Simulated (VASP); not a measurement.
# Zn5SeS4 (P4/mmm) in VASP: single point with PBEsol

Aim: the single point of Zn5SeS4 with PBEsol.

Everything below comes from runs of VASP 6.6.1. Logs are shortened: lines on timing, memory, paths and dates and some standing lists are left out, and cuts for length are marked.

## Step 1: The cell of the first run

It takes space group P4/mmm (No. 123, tetragonal). Conventional cell: a = 3.388 Å, b = 3.388 Å, c = 17.960 Å, α = 90.00°, β = 90.00°, γ = 90.00°. Zn (site symmetry 4mm) has 4 S at 2.41 Å and 4 Se at 3.33 Å and 4 Zn at 3.39 Å within 3.4 Å. Within 3.2 Å of Zn (site symmetry 4mm) lie 4 S at 2.40 Å and 1 Zn at 2.60 Å. Zn (site symmetry 4/mmm) has 6 Zn at 2.60 to 3.39 Å within 3.4 Å. Se (site symmetry 4/mmm) has 2 S at 2.52 Å and 8 Zn at 3.33 Å and 4 Se at 3.39 Å within 3.4 Å. Within 3.2 Å of S (site symmetry 4mm) lie 4 Zn at 2.41 Å and 1 Se at 2.52 Å. S (site symmetry 4mm) has 4 Zn at 2.40 Å within 3.2 Å.

## Step 2: Single point, PBEsol

INCAR reads:

```
PREC = Accurate ; ENCUT = 500
EDIFF = 1E-6 ; ISMEAR = -1
SIGMA = 0.03 ; LREAL = False
LASPH = True ; NELM = 120
ALGO = Normal ; ISIF = 2
LWAVE = False ; LCHARG = False
GGA = PS ; NBANDS = 56
GGA_COMPAT = False
```

KPOINTS reads:

```
Automatic mesh
0
Gamma
  6 6 2
```

POSCAR reads:

```
Zn5SeS4
1.0
    3.3879139186      0.0000000000      0.0000000000
    0.0000000000      3.3879139186      0.0000000000
    0.0000000000      0.0000000000     17.9598558562
Zn Se S
5 1 4
Direct
    0.5000000000      0.5000000000      0.1285639790
    0.5000000000      0.5000000000      0.3554561201
    0.5000000000      0.5000000000      0.5000000000
    0.5000000000      0.5000000000      0.6445438799
    0.5000000000      0.5000000000      0.8714360210
    0.0000000000      0.0000000000      0.0000000000
    0.0000000000      0.0000000000      0.1404915430
    0.0000000000      0.0000000000      0.3461514860
    0.0000000000      0.0000000000      0.6538485140
    0.0000000000      0.0000000000      0.8595084570
```

Potentials or basis: VASP PAW PBE potentials, release 64 (Zn, Se, S).

Started as:

```sh
$ cat potpaw_PBE.64/Zn/POTCAR potpaw_PBE.64/Se/POTCAR potpaw_PBE.64/S/POTCAR > POTCAR
$ mpirun -np 1 vasp_std > vasp.out
```

OUTCAR:

```text
PREC = Accurate
   ENCUT = 500
   EDIFF = 1E-6
   ISMEAR = -1
   LREAL = False
   LASPH = True
   NELM = 120
   ISIF = 2
   GGA = PS

 ion  position               nearest neighbor table
   1  0.500  0.500  0.129-   7 2.41   7 2.41   7 2.41   7 2.41
   2  0.500  0.500  0.355-   8 2.40   8 2.40   8 2.40   8 2.40   3 2.60
   3  0.500  0.500  0.500-   2 2.60   4 2.60
   4  0.500  0.500  0.645-   9 2.40   9 2.40   9 2.40   9 2.40   3 2.60
   5  0.500  0.500  0.871-  10 2.41  10 2.41  10 2.41  10 2.41
   6  0.000  0.000  0.000-   7 2.52  10 2.52
   7  0.000  0.000  0.140-   1 2.41   1 2.41   1 2.41   1 2.41   6 2.52
   8  0.000  0.000  0.346-   2 2.40   2 2.40   2 2.40   2 2.40
   9  0.000  0.000  0.654-   4 2.40   4 2.40   4 2.40   4 2.40
  10  0.000  0.000  0.860-   5 2.41   5 2.41   5 2.41   5 2.41   6 2.52

  LATTYP: Found a simple tetragonal cell.
 ALAT       =     3.3879139186
 C/A-ratio  =     5.3011547187

  Lattice vectors:

 A1 = (   3.3879139186,   0.0000000000,   0.0000000000)
 A2 = (   0.0000000000,   3.3879139186,   0.0000000000)
 A3 = (   0.0000000000,   0.0000000000,  17.9598558562)

Analysis of symmetry for initial positions (statically):
=====================================================================
 Subroutine PRICEL returns:
 Original cell was already a primitive cell.

 Routine SETGRP: Setting up the symmetry group for a
 simple tetragonal supercell.

 Subroutine GETGRP returns: Found 16 space group operations
 (whereof 16 operations were pure point group operations)
 out of a pool of 16 trial point group operations.

The static configuration has the point symmetry D_4h.

Analysis of symmetry for dynamics (positions and initial velocities):
=====================================================================
 Subroutine PRICEL returns:
 Original cell was already a primitive cell.

 Routine SETGRP: Setting up the symmetry group for a
 simple tetragonal supercell.

 Subroutine GETGRP returns: Found 16 space group operations
 (whereof 16 operations were pure point group operations)
 out of a pool of 16 trial point group operations.

The dynamic configuration has the point symmetry D_4h.

 Subroutine INISYM returns: Found 16 space group operations
 (whereof 16 operations are pure point group operations),
 and found     1 'primitive' translations

----------------------------------------------------------------------------------------

                                     Primitive cell
[... 110 lines left out ...]
   POTIM  = 0.5000    time-step for ionic-motion
   TEBEG  =    0.0;   TEEND  =   0.0 temperature during run
   PSTRESS=    0.0 pullay stress
   NELECT =      90.0000    total number of electrons
   NUPDOWN=      -1.0000    fix difference up-down
   EMIN   =  10.00;   EMAX   =-10.00  energy-range for DOS
   EFERMI =   0.00;   METHOD = LEGACY
   ISMEAR =    -1;   SIGMA  =   0.03  broadening in eV -4-tet -1-fermi 0-gaus
   EFERMI_NEDOS =   21; number of points for ismear=-14 and -15
   IALGO  =     38    algorithm
   IMIX   =      4    mixing-type and parameters
     AMIX     =   0.40;   BMIX     =  1.00
     AMIX_MAG =   1.60;   BMIX_MAG =  1.00
  volume/ion in A,a.u.               =      20.61       139.11
  Fermi-wavevector in a.u.,A,eV,Ry     =   1.241938  2.346922 20.985752  1.542409
  Thomas-Fermi vector in A             =   2.376314
   LORBIT       =      0    0 simple, 1 ext, 2 COOP (PROOUT), +10 PAW based schemes
   GGA     = PS    functional components
   LHFCALC =     F    Hartree Fock is set to
   AEXX    =    0.0000 exact exchange contribution
   IVDW    =     0    specifies the selected vdW correction
   LEPSILON=     F    determine dielectric tensor
   LRPA    =     F    only Hartree local field effects (RPA)
 non-spin polarized calculation
  energy-cutoff  :      500.00
  volume of cell :      206.14
 maximum number of plane-waves:      5320
 NGX is ok and might be reduce to    28
   NGX = 13   NGY = 13   NGZ = 65

 number of electron      89.9999935 magnetization

 Free energy of the ion-electron system (eV)
  ---------------------------------------------------
  ext. energy  EPLUGINS =         0.00000000
  ---------------------------------------------------
  free energy    TOTEN  =       -29.91452366 eV

  energy without entropy =      -29.91046885  energy(sigma->0) =      -29.91249626

 E-fermi :   2.7502     XC(G=0):  -9.7786

 val. band max:        2.7022006475   @ k =   0.0000   0.0000   0.5000
 cond. band min:       2.7854930329   @ k =   0.0000   0.0000   0.0000
 fundamental gap:      0.0832923854
 Fermi energy:         2.7502181285

 k-point     1 :       0.0000    0.0000    0.0000
  band No.  band energies     occupation
      1     -12.5570      2.00000
      2     -11.8697      2.00000
      3     -10.9925      2.00000
      4     -10.9684      2.00000
      5      -9.8137      2.00000
      6      -4.6588      2.00000
[... 1169 lines left out ...]
     55       7.8676      0.00000
     56       7.9447      0.00000

------------------------ aborting loop because EDIFF is reached ----------------------------------------

  FORCE on cell =-STRESS in cart. coord.  units (eV):
  Direction    XX          YY          ZZ          XY          YZ          ZX
  --------------------------------------------------------------------------------------
  -------------------------------------------------------------------------------------
  Total        0.3502973      0.3502973      0.0310030      0.0000000      0.0000000     -0.0000000
  in kB        2.7225748      2.7225748      0.2409612      0.0000000      0.0000000     -0.0000000
  external PRESSURE =       1.8953702 kB  Pullay stress =       0.0000000 kB

 VOLUME and BASIS-vectors are now :
 -----------------------------------------------------------------------------
  energy-cutoff  :      500.00
  volume of cell :      206.14
      direct lattice vectors                 reciprocal lattice vectors
     3.387913919  0.000000000  0.000000000     0.295166886  0.000000000  0.000000000
     0.000000000  3.387913919  0.000000000     0.000000000  0.295166886  0.000000000
     0.000000000  0.000000000 17.959855856     0.000000000  0.000000000  0.055679734

 POSITION                                       TOTAL-FORCE (eV/Angst)
 -----------------------------------------------------------------------------------
      1.69396      1.69396      2.30899        -0.000000      0.000000     -0.009005
      1.69396      1.69396      6.38394        -0.000000     -0.000000      0.001770
      1.69396      1.69396      8.97993         0.000000     -0.000000      0.000000
      1.69396      1.69396     11.57592         0.000000     -0.000000     -0.001770
      1.69396      1.69396     15.65087         0.000000      0.000000      0.009005
      0.00000      0.00000      0.00000         0.000000     -0.000000      0.000000
      0.00000      0.00000      2.52321         0.000000     -0.000000      0.009542
      0.00000      0.00000      6.21683         0.000000     -0.000000     -0.009054
      0.00000      0.00000     11.74303         0.000000     -0.000000      0.009054
      0.00000      0.00000     15.43665         0.000000     -0.000000     -0.009542
 -----------------------------------------------------------------------------------
    total drift:                                0.000000      0.000000      0.000000

  FREE ENERGIE OF THE ION-ELECTRON SYSTEM (eV)
  ---------------------------------------------------
  free  energy   TOTEN  =       -29.9145236648 eV

  energy  without entropy=      -29.9104688537  energy(sigma->0) =      -29.91249626
```

OSZICAR:

```text
N       E                     dE             d eps       ncg     rms          rms(c)
DAV:   1     0.732125123265E+03    0.73213E+03   -0.39857E+04  2240   0.186E+03
DAV:   2     0.724642031810E+02   -0.65966E+03   -0.63547E+03  2240   0.445E+02
DAV:   3    -0.265832757908E+02   -0.99047E+02   -0.95490E+02  2600   0.154E+02
DAV:   4    -0.320219343692E+02   -0.54387E+01   -0.54041E+01  2576   0.352E+01
DAV:   5    -0.321238762683E+02   -0.10194E+00   -0.10190E+00  2544   0.473E+00    0.158E+01
DAV:   6    -0.299144788919E+02    0.22094E+01   -0.54516E+00  3168   0.400E+01    0.114E+01
DAV:   7    -0.299655172620E+02   -0.51038E-01   -0.38254E+00  2568   0.862E+00    0.361E+00
DAV:   8    -0.299195616400E+02    0.45956E-01   -0.35323E-01  2808   0.595E+00    0.837E-01
DAV:   9    -0.299157637302E+02    0.37979E-02   -0.71393E-02  2712   0.263E+00    0.384E-01
DAV:  10    -0.299140944954E+02    0.16692E-02   -0.13578E-02  2592   0.891E-01    0.242E-01
DAV:  11    -0.299143973306E+02   -0.30284E-03   -0.25117E-03  2600   0.286E-01    0.182E-01
DAV:  12    -0.299144993639E+02   -0.10203E-03   -0.32679E-04  2728   0.146E-01    0.759E-02
DAV:  13    -0.299145215218E+02   -0.22158E-04   -0.13185E-04  2544   0.131E-01    0.220E-02
DAV:  14    -0.299145214020E+02    0.11985E-06   -0.22297E-05  2656   0.483E-02    0.683E-03
DAV:  15    -0.299145225113E+02   -0.11094E-05   -0.38693E-06  2328   0.120E-02    0.401E-03
DAV:  16    -0.299145236562E+02   -0.11448E-05   -0.13161E-06  1768   0.609E-03    0.173E-03
DAV:  17    -0.299145236648E+02   -0.86784E-08   -0.15654E-07  1440   0.441E-03
   1 F= -.29914524E+02 E0= -.29912496E+02  d E =-.405481E-02
```

stdout:

```text
POSCAR found type information on POSCAR ZnSeS
 POSCAR found :  3 types and      10 ions
 scaLAPACK will be used
 -----------------------------------------------------------------------------
|                                                                             |
|                                                                             |
|     You enforced a specific xc type in the INCAR file but a different       |
|     I HOPE YOU KNOW WHAT YOU ARE DOING!                                     |
|                                                                             |
 -----------------------------------------------------------------------------

 LDA part: xc-table for (Slater+PW92), standard interpolation
 POSCAR, INCAR and KPOINTS ok, starting setup
 FFT: planning ... GRIDC
 FFT: planning ... GRID_SOFT
 FFT: planning ... GRID
 WAVECAR not read
 entering main loop
```

Wall time 7.8 min (1 thread of Oxide Virtual Turin-like, shared host); peak memory 0.38 GiB.

What came out:

- Free energy: -29.9145 eV
- Pressure: 0.2 GPa
- Largest force: 0.010 eV/Å
- Band gap on the k mesh: zero (bands 45 and 46 overlap by 2.51 eV)

Forces on the atoms (eV/Å):
```
Zn   0.000  0.000 -0.009
Zn   0.000  0.000  0.002
Zn   0.000  0.000  0.000
Zn   0.000  0.000 -0.002
Zn   0.000  0.000  0.009
Se   0.000  0.000  0.000
S    0.000  0.000  0.010
S    0.000  0.000 -0.009
S    0.000  0.000  0.009
S    0.000  0.000 -0.010
```

Stress tensor (GPa, compression positive):
```
0.27 0.00 0.00
0.00 0.27 0.00
0.00 0.00 0.02
```

Caveat: the PAW data sets were made with another functional, which shifts forces and pressure a little.

The gap in the log of VASP goes by the Fermi energy; the results here count the filled bands.